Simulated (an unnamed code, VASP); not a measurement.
# Cross-check of Al2O3 (glassy Al2O3) between VASP and the unnamed code, part 2 of 2

Wanted: the spread between two codes on one cell, functional and k mesh. Of the first pair: The structure shown is the start of the unnamed-code relaxation below; VASP solves that cell, so the two are compared at the walk's first step.

VASP 6.6.1 and the unnamed code.

So far: The structure; the unnamed code: relaxation, PBE; VASP: single point, PBE, start cell, pair 1.

## 4. Differences

Known differences besides the potentials themselves: the cutoff is 420 eV in the unnamed code and 520 eV in VASP (PREC = Accurate, projectors in real space). Total energies have different zeros and are not compared.

Forces on 9 of the 180 atoms, those with the largest forces and the largest differences (eV/Å; atoms numbered as in POSCAR):

| atom | unnamed code x, y, z | VASP x, y, z |
| --- | --- | --- |
| Al14 | 0.035, -0.003, -0.004 | 0.049, -0.026, 0.005 |
| Al15 | 0.045, -0.043, 0.060 | 0.056, -0.059, 0.073 |
| Al18 | 0.047, -0.066, 0.026 | 0.042, -0.084, 0.035 |
| Al20 | -0.002, 0.052, -0.018 | -0.020, 0.075, -0.024 |
| Al30 | 0.040, 0.045, -0.069 | 0.043, 0.041, -0.078 |
| Al32 | -0.041, 0.058, -0.031 | -0.058, 0.062, -0.037 |
| Al51 | 0.035, 0.073, -0.030 | 0.061, 0.078, -0.046 |
| Al55 | 0.024, 0.037, 0.061 | 0.037, 0.048, 0.068 |
| Al67 | 0.070, -0.058, -0.035 | 0.068, -0.062, -0.060 |

The forces differ by 7.8 meV/Å r.m.s., which is 26.0 % of the r.m.s. force of 0.030 eV/Å (both taken over all components). Moments aren't recorded for both runs of this pair, so they may hold unlike magnetic states. The cell carries a charge of -1 e against a uniform background, so its pressure also hangs on how the neutralising background is counted, and in a defect's cell a gap may be the spacing between its levels.

## 5. The unnamed code: relaxation, PBE

This run makes the geometry at which the two programs are then compared.

The structure compared here is the end of the unnamed-code relaxation.

This is the run of step 2 again, met here at its other cell.

## 6. VASP: single point, PBE, relaxed atoms in a fixed cell, pair 2

The same cell, functional, mesh and smearing now go to VASP, with its own data sets.

Input file INCAR:

```
SYSTEM = Al2O3
PREC = Accurate
ENCUT = 520
EDIFF = 1E-06
NELM = 200
ISMEAR = -1
SIGMA = 0.01
LREAL = Auto
ALGO = Normal
GGA = PE
NELECT = 865
NBANDS = 558
ISPIN = 2
MAGMOM = 0 0 0 0 0 0 0 0 0 0 0 0 0 0 0 0 0 0 0 0 0 0 0 0 0 0 0 0 0 0 0 0 0 0 0 0 0 0 0 0 0 0 0 0 0 0 0 0 0 0 0 0 0 0 0 0 0 0 0 0 0 0 0 0 0 0 0 0 0 0 0 0 0 0 0 0 0 0 0 0 0 0 0 0 0 0 0 0 0 0 0 0 0 0 0 0 0 0 0 0 0 0 0 0 0 0 0 0 0 0 0 0 0 0 0 0 0 0 0 0 0 0 0 0 0 0 0 0 0 0 0 0 0 0 0 0 0 0 0 0 0 0 0 0 0 0 0 0 0 0 0 0 0 0 0 0 0 0 0 0 0 0 0 0 0 0 0 0 0 0 0 0 0 0 0 0 0 0 0 0
LORBIT = 11
LWAVE = .FALSE.
LCHARG = .FALSE.
ISIF = 2
LASPH = .TRUE.
GGA_COMPAT = .FALSE.
```

Input file POSCAR:

```
Al2O3
1.0
   12.5958000000      0.0000000000      0.0000000000
    0.0000000000     12.5958000000      0.0000000000
    0.0000000000      0.0000000000     12.5958000000
Al O
72 108
Direct
    0.1080300000      0.3463600000      0.8357000000
    0.6281600000      0.6762000000      0.2410100000
    0.8643000000      0.3584000000      0.7566300000
    0.9271000000      0.4165400000      0.9823000000
    0.4734600000      0.6577300000      0.4037800000
    0.2300700000      0.5712400000      0.7756900000
    0.9506100000      0.8031300000      0.6796300000
    0.3191900000      0.5347700000      0.0121400000
    0.5354200000      0.6603900000      0.9563100000
    0.8138200000      0.5326700000      0.3231500000
    0.2298400000      0.1230400000      0.8163000000
    0.3148400000      0.9292600000      0.1254200000
    0.0034100000      0.1455100000      0.7292400000
    0.1445300000      0.9271700000      0.9578700000
    0.4301700000      0.2456200000      0.7886800000
    0.1153200000      0.4110800000      0.4879900000
    0.4485200000      0.0839700000      0.5331400000
    0.5147300000      0.4090500000      0.9706000000
    0.8136300000      0.5831100000      0.6846300000
    0.9298300000      0.0615900000      0.4855100000
    0.6787300000      0.5361400000      0.8486500000
    0.1076400000      0.6277700000      0.4414200000
    0.6742800000      0.1821600000      0.7745600000
    0.7854600000      0.1580800000      0.5939200000
    0.5545300000      0.8704600000      0.0942200000
    0.6001600000      0.3947900000      0.6949900000
    0.1839400000      0.7608900000      0.6349500000
    0.9140900000      0.9439100000      0.8834600000
    0.8910200000      0.7452600000      0.3588700000
    0.4143400000      0.1517800000      0.1896500000
[... 144 atom lines left out ...]
    0.2054400000      0.8864800000      0.3981200000
    0.8768000000      0.7282400000      0.2213600000
    0.4628600000      0.8443600000      0.2021700000
    0.0101100000      0.0932000000      0.1432900000
    0.0076700000      0.9253700000      0.9933500000
    0.0686700000      0.8374400000      0.6054300000
```

Input file KPOINTS:

```
Automatic mesh
0
Gamma
1 1 1
0 0 0
```

Potentials, in the order of the species: Al and O (PBE family, release 64).

Command:

```console
export OMP_NUM_THREADS=3
mpirun -np 1 vasp_gam
```

Numbers of over 12 decimals in the logs are rounded to 6 here.

Output:

```text
[... set-up lines as in an earlier step ...]
 entering main loop
       N       E                     dE             d eps       ncg     rms          rms(c)
DAV:   1     0.737162521764E+04    0.73716E+04   -0.50597E+05  2264   0.153E+03
DAV:   2    -0.841637135929E+03   -0.82133E+04   -0.79269E+04  2748   0.363E+02
DAV:   3    -0.149385078435E+04   -0.65221E+03   -0.64743E+03  2616   0.107E+02
DAV:   4    -0.150586532524E+04   -0.12015E+02   -0.11956E+02  2624   0.160E+01
DAV:   5    -0.150609015540E+04   -0.22483E+00   -0.22448E+00  2608   0.211E+00BRMIX: very serious problems
 the old and the new charge density differ
 old charge density:   864.00000 new  865.00000
    0.821E+01
DAV:   6    -0.131545411841E+04    0.19064E+03   -0.82012E+02  2504   0.367E+01    0.292E+01
DAV:   7    -0.131505554016E+04    0.39858E+00   -0.18950E+01  2616   0.622E+00    0.159E+01
DAV:   8    -0.131451190916E+04    0.54363E+00   -0.26749E+00  2632   0.327E+00    0.546E+00
DAV:   9    -0.131459887984E+04   -0.86971E-01   -0.67297E-01  2664   0.176E+00    0.145E+00
[...]
DAV:  16    -0.131466968956E+04   -0.14173E-04   -0.10241E-04  2512   0.231E-02    0.125E-02
DAV:  17    -0.131466969012E+04   -0.55934E-06   -0.28734E-05  2664   0.103E-02    0.825E-03
DAV:  18    -0.131466968995E+04    0.16873E-06   -0.93580E-06  2544   0.562E-03
   1 F= -.13146697E+04 E0= -.13146628E+04  d E =-.138629E-01  mag=    -0.0008
```

OUTCAR, selected parts (step 6):

```text
 magnetization (x)
# of ion       s       p       d       tot
------------------------------------------
    1       -0.000  -0.000   0.000  -0.000
    2       -0.000  -0.000   0.000  -0.000
    3       -0.000  -0.000   0.000  -0.000
    4       -0.000  -0.000   0.000  -0.000
    5       -0.000  -0.000   0.000  -0.000
    6       -0.000  -0.000   0.000  -0.000
[...]
178       -0.000   0.000   0.000  -0.000
  179       -0.000   0.000   0.000  -0.000
  180       -0.000   0.000   0.000  -0.000
--------------------------------------------------
tot         -0.000   0.000   0.000  -0.000
```

The run ends at a pressure of 1.77 GPa, with forces up to 0.069 eV/Å.

## 7. Differences

The largest component of a force difference here is 25 meV/Å. The cell carries a charge of -1 e against a uniform background, so its pressure also hangs on how the neutralising background is counted, and in a defect's cell a gap may be the spacing between its levels.

## 8. What came out

- r.m.s. force difference (single point, PBE, start cell, pair 1): 7.8 meV/Å
- r.m.s. force difference (single point, PBE, relaxed atoms in a fixed cell, pair 2): 7.8 meV/Å

The r.m.s. force difference is 7.8 meV/Å (single point, PBE, relaxed atoms in a fixed cell, pair 2), within the 12 meV/Å picked in this series as the mark of a large difference. How closely two codes agree says nothing of how well the functional describes the real material.

[Lines on the potential files, build, host, timing and source positions are cut from VASP's logs without a mark.]

[Logs are printed without paths, hosts, clocks, repeated set-up lines and the standing remarks that a program may print on its own settings, such as how far it seeks lower states.]

[Hosts, paths, dates, database ids (printed as entryN), source tags and the programs' standing remarks are cut or masked in the printed files.]

[VASP runs that did not converge can be left out without a line of their own.]
